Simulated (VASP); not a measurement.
Method: HSE06 screened hybrid, VASP's PBE PAW potentials (set 64) (plane waves; VASP).

The input files of a VASP run:

File KPOINTS:
```
Automatic mesh
0
Gamma
5 5 5
0.5 0.5 0.5
```

File POSCAR:
```
MgS
1
    0.0000000000     2.6294020000     2.6294020000
    2.6294020000     0.0000000000     2.6294020000
    2.6294020000     2.6294020000     0.0000000000
Mg S
1 1
Direct
  0.0000000000   0.0000000000   0.0000000000
  0.5000000000   0.5000000000   0.5000000000
```

**INCAR**
```
SYSTEM=MgS
PREC=Accurate; ENCUT=300; LREAL=.FALSE.
LASPH=.TRUE.; ISYM=3
EDIFF=1E-6; NELM=100; ALGO=Normal
ISMEAR=0; SIGMA=0.01
GGA=PE; LHFCALC=.TRUE.; AEXX=0.25
HFSCREEN=0.2; PRECFOCK=Fast
ISIF=2
LWAVE=.FALSE.; LCHARG=.FALSE.
```

POTCAR, in this order: Mg S (PBE.64 set). Program: vasp_std.

The resulting files:

File OUTCAR:
```
 ion  position               nearest neighbor table
   1  0.000  0.000  0.000-   2 2.63   2 2.63   2 2.63   2 2.63   2 2.63   2 2.63
   2  0.500  0.500  0.500-   1 2.63   1 2.63   1 2.63   1 2.63   1 2.63   1 2.63
  LATTYP: Found a face centered cubic cell.
 ALAT       =     5.2588040000
 Subroutine PRICEL returns:
 Original cell was already a primitive cell.
 Subroutine GETGRP returns: Found 48 space group operations
The static configuration has the point symmetry O_h .
The dynamic configuration has the point symmetry O_h .
 Subroutine INISYM returns: Found 48 space group operations
 Subroutine IBZKPT returns following result:
 Found     19 irreducible k-points:

 Following reciprocal coordinates:
            Coordinates               Weight
  0.100000  0.100000  0.100000      8.000000
  0.300000  0.100000  0.100000     24.000000
  0.500000  0.100000  0.100000     24.000000
 -0.300000  0.100000  0.100000     24.000000
 -0.100000  0.100000  0.100000     24.000000
  0.300000  0.300000  0.100000     24.000000
  0.500000  0.300000  0.100000     48.000000
 -0.300000  0.300000  0.100000     48.000000
 -0.100000  0.300000  0.100000     48.000000
...
```

File OSZICAR:
```
       N       E                     dE             d eps       ncg     rms          rms(c)
DAV:   1    -0.239533198250E+03   -0.23953E+03   -0.28399E+03   336   0.517E+02
DAV:   2    -0.264697092132E+03   -0.25164E+02   -0.24191E+02   416   0.914E+01
DAV:   3    -0.265425248276E+03   -0.72816E+00   -0.72816E+00   368   0.216E+01
DAV:   4    -0.265428951474E+03   -0.37032E-02   -0.37032E-02   480   0.170E+00
DAV:   5    -0.104390816033E+02    0.25499E+03   -0.17862E+00   360   0.111E+01    0.461E+00
DAV:   6    -0.992257166509E+01    0.51651E+00   -0.14193E+00   320   0.630E+00    0.400E+00
DAV:   7    -0.990118807309E+01    0.21384E-01   -0.35613E-01   352   0.317E+00    0.369E+00
DAV:   8    -0.989952814768E+01    0.16599E-02   -0.24892E-02   416   0.894E-01    0.230E+00
DAV:   9    -0.989593159144E+01    0.35966E-02   -0.14679E-03   408   0.334E-01    0.123E+00
DAV:  10    -0.989449021757E+01    0.14414E-02   -0.84598E-04   376   0.241E-01    0.590E-01
DAV:  11    -0.989401592763E+01    0.47429E-03   -0.28011E-04   408   0.143E-01    0.270E-01
DAV:  12    -0.989384499643E+01    0.17093E-03   -0.83174E-05   408   0.825E-02    0.125E-01
DAV:  13    -0.989378231553E+01    0.62681E-04   -0.33208E-05   416   0.508E-02    0.604E-02
DAV:  14    -0.989375979355E+01    0.22522E-04   -0.13784E-05   408   0.322E-02    0.322E-02
DAV:  15    -0.989375173255E+01    0.80610E-05   -0.52877E-06   440   0.200E-02    0.206E-02
DAV:  16    -0.989374882694E+01    0.29056E-05   -0.20023E-06   376   0.125E-02    0.151E-02
DAV:  17    -0.989374775088E+01    0.10761E-05   -0.75527E-07   224   0.789E-03    0.113E-02
DAV:  18    -0.989374734629E+01    0.40459E-06   -0.32945E-07   168   0.562E-03
   1 F= -.98937473E+01 E0= -.98937473E+01  d E =-.143462E-37
```

OUTCAR:
```
------------------------ aborting loop because EDIFF is reached ----------------------------------------
  FORCE on cell =-STRESS in cart. coord.  units (eV):
  Direction    XX          YY          ZZ          XY          YZ          ZX
  --------------------------------------------------------------------------------------
  Total       -0.7259401     -0.7259401     -0.7259401      0.0000000      0.0000000      0.0000000
  in kB      -31.9897163    -31.9897163    -31.9897163      0.0000000      0.0000000      0.0000000
  external PRESSURE =     -31.9897163 kB  Pullay stress =       0.0000000 kB
  volume of cell :       36.36
      direct lattice vectors                 reciprocal lattice vectors
     0.000000000  2.629402000  2.629402000    -0.190157306  0.190157306  0.190157306
     2.629402000  0.000000000  2.629402000     0.190157306 -0.190157306  0.190157306
     2.629402000  2.629402000  0.000000000     0.190157306  0.190157306 -0.190157306
 POSITION                                       TOTAL-FORCE (eV/Angst)
 -----------------------------------------------------------------------------------
      0.00000      0.00000      0.00000        -0.000000     -0.000000     -0.000000
      2.62940      2.62940      2.62940         0.000000      0.000000      0.000000
 -----------------------------------------------------------------------------------
    total drift:                               -0.000000     -0.000000     -0.000000
  FREE ENERGIE OF THE ION-ELECTRON SYSTEM (eV)
  ---------------------------------------------------
  free  energy   TOTEN  =        -9.8937473463 eV

  energy  without entropy=       -9.8937473463  energy(sigma->0) =       -9.89374735

  exchange ACFDT corr.  =         0.00000000  see jH, gK, PRB 81, 115126
```
(Selected blocks of OUTCAR.)

The structure is rock-salt MgS from a computed database's entry, with its cell scaled; how it stands against other phases isn't given here. The cell was not relaxed at this level. The printed stress holds both the strain of this cell and a Pulay error from the low 300 eV cutoff; the zero after "Pullay stress" is an input setting, not an estimate of that error. The run is one of a series of settings (here a 5×5×5 mesh against 7×7×7 in the base run, both shifted off Γ by (0.5, 0.5, 0.5)), some of them coarse on purpose.
